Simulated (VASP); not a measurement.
# TaNiGe (P4/mmm) in VASP: a series of runs

Runs on TaNiGe. Level: PBE. Tasks: single point, relaxation of cell and atoms.

All numbers are computed with VASP 6.6.1; they aren't measurements. Logs are shortened: lines on timing, memory, paths and dates and some standing lists are left out, and cuts for length are marked.

## Step 1: The cell of the first run

It takes space group P4/mmm (No. 123, tetragonal). Conventional cell: a = 3.560 Å, b = 3.560 Å, c = 4.440 Å, α = 90.00°, β = 90.00°, γ = 90.00°. Within 3.3 Å of Ta (site symmetry 4/mmm) lie 4 Ge at 2.52 Å. Ni (site symmetry 4/mmm) has 2 Ge at 2.22 Å within 2.9 Å. Ge (site symmetry 4/mmm) has 2 Ni at 2.22 Å and 4 Ta at 2.52 Å within 2.9 Å.

## Step 2: Single point, PBE

INCAR

```
SYSTEM = TaNiGe
ALGO = Normal ; EDIFF = 1E-6
ENCUT = 600 ; GGA = PE
GGA_COMPAT = .FALSE. ; ISIF = 2
ISMEAR = 0 ; LASPH = .TRUE.
LCHARG = .FALSE. ; LREAL = .FALSE.
LWAVE = .FALSE. ; NBANDS = 24
NELM = 120 ; PREC = Accurate
SIGMA = 0.1
```

KPOINTS

```
k-points
0
G
  6 6 4
  0 0 0
```

POSCAR

```
TaNiGe
1.0
    3.5595081895      0.0000000000      0.0000000000
    0.0000000000      3.5595081895      0.0000000000
    0.0000000000      0.0000000000      4.4398319919
Ta Ni Ge
1 1 1
Direct
    0.5000000000      0.5000000000      0.5000000000
    0.0000000000      0.0000000000      0.0000000000
    0.0000000000      0.0000000000      0.5000000000
```

Potentials or basis: VASP PAW PBE potentials, release 64 (Ta_pv, Ni, Ge_d).

Started as:

```sh
$ cat potpaw_PBE.64/Ta_pv/POTCAR potpaw_PBE.64/Ni/POTCAR potpaw_PBE.64/Ge_d/POTCAR > POTCAR
$ mpirun -np 1 vasp_std > vasp.out
```

OUTCAR:

```text
SYSTEM = TaNiGe
   EDIFF = 1E-6
   ENCUT = 600
   GGA = PE
   ISIF = 2
   ISMEAR = 0
   LASPH = .TRUE.
   LREAL = .FALSE.
   NELM = 120
   PREC = Accurate

 ion  position               nearest neighbor table
   1  0.500  0.500  0.500-   3 2.52   3 2.52   3 2.52   3 2.52
   2  0.000  0.000  0.000-   3 2.22   3 2.22
   3  0.000  0.000  0.500-   2 2.22   2 2.22   1 2.52   1 2.52   1 2.52   1 2.52

  LATTYP: Found a simple tetragonal cell.
 ALAT       =     3.5595081895
 C/A-ratio  =     1.2473161334

  Lattice vectors:

 A1 = (   3.5595081895,   0.0000000000,   0.0000000000)
 A2 = (   0.0000000000,   3.5595081895,   0.0000000000)
 A3 = (   0.0000000000,   0.0000000000,   4.4398319919)

Analysis of symmetry for initial positions (statically):
=====================================================================
 Subroutine PRICEL returns:
 Original cell was already a primitive cell.

 Routine SETGRP: Setting up the symmetry group for a
 simple tetragonal supercell.

 Subroutine GETGRP returns: Found 16 space group operations
 (whereof 16 operations were pure point group operations)
 out of a pool of 16 trial point group operations.

The static configuration has the point symmetry D_4h.

Analysis of symmetry for dynamics (positions and initial velocities):
=====================================================================
 Subroutine PRICEL returns:
 Original cell was already a primitive cell.

 Routine SETGRP: Setting up the symmetry group for a
 simple tetragonal supercell.

 Subroutine GETGRP returns: Found 16 space group operations
 (whereof 16 operations were pure point group operations)
 out of a pool of 16 trial point group operations.

The dynamic configuration has the point symmetry D_4h.

 Subroutine INISYM returns: Found 16 space group operations
 (whereof 16 operations are pure point group operations),
 and found     1 'primitive' translations

----------------------------------------------------------------------------------------

                                     Primitive cell

  volume of cell :      56.2531

  direct lattice vectors                    reciprocal lattice vectors
     3.559508189  0.000000000  0.000000000     0.280937688  0.000000000  0.000000000
     0.000000000  3.559508189  0.000000000     0.000000000  0.280937688  0.000000000
     0.000000000  0.000000000  4.439831992     0.000000000  0.000000000  0.225233748

  length of vectors
     3.559508189  3.559508189  4.439831992     0.280937688  0.280937688  0.225233748

  position of ions in fractional coordinates (direct lattice)
     0.500000000  0.500000000  0.500000000
     0.000000000  0.000000000  0.000000000
     0.000000000  0.000000000  0.500000000

  ion indices of the primitive-cell ions
   primitive index   ion index
                 1           1
                 2           2
                 3           3

----------------------------------------------------------------------------------------

 KPOINTS: k-points

Automatic generation of k-mesh.
 Grid dimensions read from file:
 generate k-points for:    6    6    4

 Generating k-lattice:

  Cartesian coordinates                     Fractional coordinates (reciprocal lattice)
     0.046822948  0.000000000  0.000000000     0.166666667  0.000000000  0.000000000
     0.000000000  0.046822948  0.000000000     0.000000000  0.166666667  0.000000000
     0.000000000  0.000000000  0.056308437     0.000000000  0.000000000  0.250000000

  Length of vectors
     0.046822948  0.046822948  0.056308437

  Shift w.r.t. Gamma in fractional coordinates (k-lattice)
     0.000000000  0.000000000  0.000000000

 Subroutine IBZKPT returns following result:
 ===========================================

 Found     30 irreducible k-points:

 Following reciprocal coordinates:
            Coordinates               Weight
  0.000000  0.000000  0.000000      1.000000
  0.166667  0.000000  0.000000      4.000000
  0.333333  0.000000  0.000000      4.000000
  0.500000  0.000000  0.000000      2.000000
  0.166667  0.166667  0.000000      4.000000
  0.333333  0.166667  0.000000      8.000000
[... 16 lines left out ...]
  0.333333  0.000000  0.500000      4.000000
  0.500000  0.000000  0.500000      2.000000
 [... further k-points ...]
   k-points           NKPTS =     30   k-points in BZ     NKDIM =     30   number of bands    NBANDS=     24
   number of dos      NEDOS =    301   number of ions     NIONS =      3
   total plane-waves  NPLWV =  28224
   dimension x,y,z NGX =    28 NGY =   28 NGZ =   36
   dimension x,y,z NGXF=    56 NGYF=   56 NGZF=   72
   ions per type =               1   1   1
   NGX,Y,Z   is equivalent  to a cutoff of  13.08, 13.08, 13.48 a.u.
   NGXF,Y,Z  is equivalent  to a cutoff of  26.15, 26.15, 26.96 a.u.
 SYSTEM =  TaNiGe
   PREC   = accura    normal or accurate (medium, high low for compatibility)
   ISTART =      0    job   : 0-new  1-cont  2-samecut
   ICHARG =      2    charge: 1-file 2-atom 10-const
   ISPIN  =      1    spin polarized calculation?
   LNONCOLLINEAR =      F non collinear calculations
   LSORBIT =      F    spin-orbit coupling
   LASPH  =      T    aspherical Exc in radial PAW
   ENCUT  =  600.0 eV  44.10 Ry    6.64 a.u.   7.11  7.11  8.87*2*pi/ulx,y,z
   NELM   =    120;   NELMIN=  2; NELMDL= -5     # of ELM steps
   EDIFF  = 0.1E-05   stopping-criterion for ELM
   LREAL  =      F    real-space projection
[... 7 lines left out ...]
   TEBEG  =    0.0;   TEEND  =   0.0 temperature during run
   PSTRESS=    0.0 pullay stress
   NELECT =      35.0000    total number of electrons
   NUPDOWN=      -1.0000    fix difference up-down
   EMIN   =  10.00;   EMAX   =-10.00  energy-range for DOS
   EFERMI =   0.00;   METHOD = LEGACY
   ISMEAR =     0;   SIGMA  =   0.10  broadening in eV -4-tet -1-fermi 0-gaus
   EFERMI_NEDOS =   21; number of points for ismear=-14 and -15
   IALGO  =     38    algorithm
   IMIX   =      4    mixing-type and parameters
     AMIX     =   0.40;   BMIX     =  1.00
     AMIX_MAG =   1.60;   BMIX_MAG =  1.00
  volume/ion in A,a.u.               =      18.75       126.54
  Fermi-wavevector in a.u.,A,eV,Ry     =   1.397597  2.641076 26.575957  1.953278
  Thomas-Fermi vector in A             =   2.520838
   LORBIT       =      0    0 simple, 1 ext, 2 COOP (PROOUT), +10 PAW based schemes
   GGA     = PE    functional components
   LHFCALC =     F    Hartree Fock is set to
   AEXX    =    0.0000 exact exchange contribution
   IVDW    =     0    specifies the selected vdW correction
   LEPSILON=     F    determine dielectric tensor
   LRPA    =     F    only Hartree local field effects (RPA)
 non-spin polarized calculation
 Gauss-broadening in eV      SIGMA  =   0.10
  energy-cutoff  :      600.00
  volume of cell :       56.25
 maximum number of plane-waves:      1900
   NGX = 15   NGY = 15   NGZ = 17

 number of electron      35.0000006 magnetization

 Free energy of the ion-electron system (eV)
  ---------------------------------------------------
  ext. energy  EPLUGINS =         0.00000000
  ---------------------------------------------------
  free energy    TOTEN  =       -19.72854689 eV

  energy without entropy =      -19.71199590  energy(sigma->0) =      -19.72027140

 E-fermi :   5.2120     XC(G=0): -11.1908

 val. band max:        5.1955263942   @ k =   0.3333   0.1667   0.2500
 cond. band min:       5.2528557628   @ k =   0.5000   0.3333   0.2500
 fundamental gap:      0.0573293686
 Fermi energy:         5.2120185965

 k-point     1 :       0.0000    0.0000    0.0000
  band No.  band energies     occupation
      1     -29.9834      2.00000
      2     -29.8486      2.00000
      3     -29.8486      2.00000
      4     -18.8840      2.00000
      5     -18.8829      2.00000
      6     -18.8216      2.00000
[... 16 lines left out ...]
     23      10.2676      0.00000
     24      12.0560      0.00000

 k-point     2 :       0.1667    0.0000    0.0000
  band No.  band energies     occupation
      1     -29.9816      2.00000
      2     -29.8778      2.00000
      3     -29.8495      2.00000
      4     -18.8770      2.00000
      5     -18.8693      2.00000
      6     -18.8146      2.00000
[... 16 lines left out ...]
     23      10.0831      0.00000
     24      13.2451      0.00000

 k-point     3 :       0.3333    0.0000    0.0000
  band No.  band energies     occupation
      1     -29.9779      2.00000
      2     -29.9357      2.00000
      3     -29.8513      2.00000
      4     -18.8654      2.00000
      5     -18.8396      2.00000
      6     -18.8005      2.00000
[... 16 lines left out ...]
     23      11.8157      0.00000
     24      12.5235      0.00000

 k-point     4 :       0.5000    0.0000    0.0000
  band No.  band energies     occupation
      1     -29.9761      2.00000
      2     -29.9643      2.00000
      3     -29.8522      2.00000
      4     -18.8598      2.00000
      5     -18.8246      2.00000
      6     -18.7934      2.00000
[... 16 lines left out ...]
     23      11.0841      0.00000
     24      12.3929      0.00000

 k-point     5 :       0.1667    0.1667    0.0000
  band No.  band energies     occupation
      1     -29.9797      2.00000
      2     -29.8821      2.00000
      3     -29.8715      2.00000
      4     -18.8812      2.00000
      5     -18.8541      2.00000
      6     -18.8083      2.00000
[... 16 lines left out ...]
     23      10.1626      0.00000
     24      13.3120      0.00000

 k-point     6 :       0.3333    0.1667    0.0000
  band No.  band energies     occupation
      1     -29.9759      2.00000
      2     -29.9315      2.00000
      3     -29.8744      2.00000
      4     -18.8723      2.00000
      5     -18.8408      2.00000
      6     -18.7959      2.00000
[... 16 lines left out ...]
     23      10.1772      0.00000
     24      12.5449      0.00000
[... 379 lines left out ...]
 k-point    21 :       0.0000    0.0000    0.5000
  band No.  band energies     occupation
      1     -29.9883      2.00000
      2     -29.8483      2.00000
      3     -29.8483      2.00000
      4     -18.8840      2.00000
      5     -18.8639      2.00000
      6     -18.8215      2.00000
[... 16 lines left out ...]
     23      11.3818      0.00000
     24      12.2559      0.00000

 k-point    22 :       0.1667    0.0000    0.5000
  band No.  band energies     occupation
      1     -29.9863      2.00000
      2     -29.8774      2.00000
      3     -29.8492      2.00000
      4     -18.8692      2.00000
      5     -18.8577      2.00000
      6     -18.8145      2.00000
[... 16 lines left out ...]
     23      11.2945      0.00000
     24      13.3683      0.00000

 k-point    23 :       0.3333    0.0000    0.5000
  band No.  band energies     occupation
      1     -29.9824      2.00000
      2     -29.9352      2.00000
      3     -29.8510      2.00000
      4     -18.8458      2.00000
      5     -18.8395      2.00000
      6     -18.8004      2.00000
[... 16 lines left out ...]
     23      12.7664      0.00000
     24      13.7299      0.00000

 k-point    24 :       0.5000    0.0000    0.5000
  band No.  band energies     occupation
      1     -29.9805      2.00000
      2     -29.9637      2.00000
      3     -29.8519      2.00000
      4     -18.8400      2.00000
      5     -18.8246      2.00000
      6     -18.7933      2.00000
[... 16 lines left out ...]
     23      12.2499      0.00000
     24      13.6821      0.00000

 [... further k-points ...]
[... 5 lines left out ...]
  --------------------------------------------------------------------------------------
  -------------------------------------------------------------------------------------
  Total       -0.0587860     -0.0587860      0.0960845      0.0000000      0.0000000     -0.0000000
  in kB       -1.6743174     -1.6743174      2.7366383      0.0000000      0.0000000     -0.0000000
  external PRESSURE =      -0.2039988 kB  Pullay stress =       0.0000000 kB

 VOLUME and BASIS-vectors are now :
 -----------------------------------------------------------------------------
  energy-cutoff  :      600.00
  volume of cell :       56.25
      direct lattice vectors                 reciprocal lattice vectors
     3.559508189  0.000000000  0.000000000     0.280937688  0.000000000  0.000000000
     0.000000000  3.559508189  0.000000000     0.000000000  0.280937688  0.000000000
     0.000000000  0.000000000  4.439831992     0.000000000  0.000000000  0.225233748

 POSITION                                       TOTAL-FORCE (eV/Angst)
 -----------------------------------------------------------------------------------
      1.77975      1.77975      2.21992         0.000000      0.000000      0.000000
      0.00000      0.00000      0.00000         0.000000      0.000000      0.000000
      0.00000      0.00000      2.21992         0.000000      0.000000      0.000000
 -----------------------------------------------------------------------------------
    total drift:                               -0.000000      0.000000      0.000000

  FREE ENERGIE OF THE ION-ELECTRON SYSTEM (eV)
  ---------------------------------------------------
  free  energy   TOTEN  =       -19.7285468936 eV

  energy  without entropy=      -19.7119959026  energy(sigma->0) =      -19.72027140
```

It took 18 s on 1 thread of Intel Xeon 6975P-C (Granite Rapids), shared host; peak memory 0.21 GiB.

Results:

```yaml
Free_energy: -19.7285 eV
Pressure: 0.0 GPa
```

Stress tensor (GPa, compression positive):
```
-0.17  0.00  0.00
 0.00 -0.17  0.00
 0.00  0.00  0.27
```

Caveat: spin-orbit coupling is left out, which moves the levels of the heavy elements.

## Step 3: Single point, PBE, collinear spin, ferromagnetic start

This run uses another cell than the first one, of 18.68 Å³/atom, 0.996 times its volume.

INCAR

```
SYSTEM = TaNiGe
PREC = Accurate
ENCUT = 600
EDIFF = 1E-6
ISMEAR = 0
SIGMA = 0.1
LREAL = .False.
LASPH = .True.
NELM = 200
ALGO = Normal
ISIF = 2
LWAVE = .False.
LCHARG = .False.
ISPIN = 2
MAGMOM = 0 2 0
LORBIT = 11
LMAXMIX = 4
GGA = PE
NBANDS = 28
GGA_COMPAT = .False.
```

KPOINTS

```
Automatic mesh
0
Gamma
  4 4 4
  0 0 0
```

POSCAR

```
TaNiGe
1.0
    2.5115694740     -2.5115695627      0.0000000000
    2.5115694740      2.5115695627      0.0000000000
    0.0000000000      0.0000000000      4.4410299380
Ta Ni Ge
1 1 1
Direct
    0.5000000000      0.5000000000      0.5000000000
    0.0000000000      0.0000000000      0.0000000000
    0.0000000000      0.0000000000      0.5000000000
```

Potentials or basis: VASP PAW PBE potentials, release 64 (Ta_pv, Ni, Ge_d).

Started as:

```sh
$ cat potpaw_PBE.64/Ta_pv/POTCAR potpaw_PBE.64/Ni/POTCAR potpaw_PBE.64/Ge_d/POTCAR > POTCAR
$ mpirun -np 1 vasp_std > vasp.out
```

Wall time 30 s (1 thread of Intel Xeon 6975P-C (Granite Rapids), shared host); peak memory 0.22 GiB.

It converged, with:

* Free energy: -19.7164 eV
* Pressure: 0.1 GPa
* Net moment: 0.00 μB per cell
* Valence electrons inside the program's atomic spheres: Ta 8.72; Ni 9.15; Ge 12.81

Stress tensor (GPa, compression positive):
```
-0.02  0.00  0.00
 0.00 -0.02  0.00
 0.00  0.00  0.37
```

Levels at points of the mesh, in eV from the Fermi level:
Spin up:
```csv
k point,band 13,band 14,band 15,band 16,band 17,band 18,band 19,band 20,band 21,band 22
"(0.00, 0.00, 0.00)",-1.46,-1.46,-0.90,-0.71,-0.63,0.84,1.16,1.16,1.49,1.49
"(0.50, 0.00, 0.00)",-1.65,-1.49,-1.24,-1.07,-0.79,-0.53,1.38,2.10,3.17,4.21
"(0.50, 0.50, 0.00)",-2.20,-1.96,-0.99,-0.42,-0.08,0.72,0.72,0.97,2.51,2.69
"(0.00, 0.00, 0.50)",-1.76,-1.76,-1.07,-0.61,0.66,0.66,0.72,0.81,2.60,2.60
"(0.50, 0.00, 0.50)",-1.73,-1.01,-1.00,-0.53,-0.43,-0.26,1.52,1.55,2.27,3.51
"(0.50, 0.50, 0.50)",-1.59,-1.59,-1.26,-0.42,0.20,0.20,0.39,1.56,2.54,2.69
```
Spin down:
| k point | band 15 | band 16 | band 17 | band 18 | band 19 | band 20 |
| --- | --- | --- | --- | --- | --- | --- |
| (0.00, 0.00, 0.00) | -0.90 | -0.71 | -0.63 | 0.84 | 1.16 | 1.16 |
| (0.50, 0.00, 0.00) | -1.24 | -1.07 | -0.79 | -0.53 | 1.38 | 2.10 |
| (0.50, 0.50, 0.00) | -1.00 | -0.42 | -0.08 | 0.72 | 0.72 | 0.97 |
| (0.00, 0.00, 0.50) | -1.07 | -0.61 | 0.66 | 0.66 | 0.72 | 0.81 |
| (0.50, 0.00, 0.50) | -1.00 | -0.54 | -0.43 | -0.26 | 1.52 | 1.55 |
| (0.50, 0.50, 0.50) | -1.26 | -0.42 | 0.20 | 0.20 | 0.39 | 1.56 |

Caveat: the k points lie up to 0.44 Å⁻¹ apart; the starting moments collapsed, and a magnetic state may lie lower; spin-orbit coupling is left out, which moves the levels of the heavy elements.

(Part 1 of 2 ends here.)
